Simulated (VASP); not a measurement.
A 63-atom supercell of InP (zinc blende) holds In vacancy in charge state +2. It is relaxed twice, with the total moment held at 1 and at 3 μB. Calculation: PBE GGA, VASP's PBE PAW potentials (set 64) (plane waves; VASP). Settings: PREC = Normal, LREAL = Auto, ISYM = 0, NELECT = 251.0, EDIFF = 1E-5, 400 eV cut-off, 1×1×1 Γ-centred mesh, Gaussian smearing of 0.050 eV, potentials In P.

The cell is charged, with a uniform compensating background. The supercell is sampled at Γ alone, which is coarse: total energies, pressure and levels can be off, energies of defects by several tenths of an eV.

Problem. Which spin state lies lower, and by how much?

Solution. The state with 1 μB lies lower, by 0.24 eV.

The cell is a supercell with a defect, built from InP (zinc blende).
